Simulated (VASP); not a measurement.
Calculation: PBEsol GGA, VASP's PBE PAW potentials (set 64) (plane waves; VASP).

VASP input:

### POSCAR
```
Cu
3.607480
  1.0000000000   0.0000000000   0.0000000000
  0.0000000000   1.4142138002   0.0000000000
  0.0000000000   0.0000000000   6.8894907248
Cu
16
direct
  0.0000000000   0.6250000000   0.3727730000
  0.5000000000   0.3750000000   0.3218840000
  0.0000000000   0.1250000000   0.3727730000
  0.5000000000   0.8750000000   0.3218840000
  0.0000000000   0.1250000000   0.4745530000
  0.5000000000   0.8750000000   0.4236630000
  0.0000000000   0.6250000000   0.4745530000
  0.5000000000   0.3750000000   0.4236630000
  0.0000000000   0.6250000000   0.5763330000
  0.5000000000   0.3750000000   0.5254430000
  0.0000000000   0.1250000000   0.5763330000
  0.5000000000   0.8750000000   0.5254430000
  0.0000000000   0.1250000000   0.6781160000
  0.5000000000   0.8750000000   0.6272270000
  0.0000000000   0.6250000000   0.6781160000
  0.5000000000   0.3750000000   0.6272270000
```

### INCAR
```
SYSTEM = Cu
PREC = Accurate; ENCUT = 300; LREAL = Auto
LASPH = .TRUE.
EDIFF = 1E-6; NELM = 100; ALGO = Normal
LMAXMIX = 4
ISMEAR = 1; SIGMA = 0.3
GGA = PS
ISIF = 2
LWAVE = .FALSE.; LCHARG = .FALSE.
```

**KPOINTS**
```
Automatic mesh
0
Gamma
5 4 1
0 0 0
```

POTCAR, in this order: Cu (PBE.64 set). Program: vasp_std.

The cell holds a wide vacuum, so values per volume refer to the whole cell. Gaps are read on the run's mesh, which can miss a band edge.

### Question
What does the run give for the energy per atom (σ→0), largest force, band gap (on the k-mesh)?

### Answer

energy per atom (σ→0): -4.022 eV/atom
band gap (on the k-mesh): none (metal, semimetal or under 0.01 eV)
largest force: 0.566 eV/Å

OSZICAR:
```
...
DAV:  21    -0.643528667325E+02   -0.17484E-04   -0.10311E-05  2036   0.372E-02    0.178E-03
DAV:  22    -0.643528863176E+02   -0.19585E-04   -0.21738E-06  1300   0.116E-02    0.201E-03
DAV:  23    -0.643529027419E+02   -0.16424E-04   -0.12487E-06  1228   0.124E-02    0.144E-03
DAV:  24    -0.643529159401E+02   -0.13198E-04   -0.57543E-07  1244   0.926E-03    0.466E-04
DAV:  25    -0.643529183227E+02   -0.23826E-05   -0.20969E-07  1162   0.457E-03    0.435E-04
DAV:  26    -0.643529194022E+02   -0.10795E-05   -0.96503E-08  1144   0.305E-03    0.174E-04
DAV:  27    -0.643529195686E+02   -0.16640E-06   -0.30206E-08  1120   0.183E-03
   1 F= -.64352920E+02 E0= -.64356197E+02  d E =0.983239E-02
```

The cell is a slab of ordinary fcc copper with vacuum, and its atoms were not relaxed.
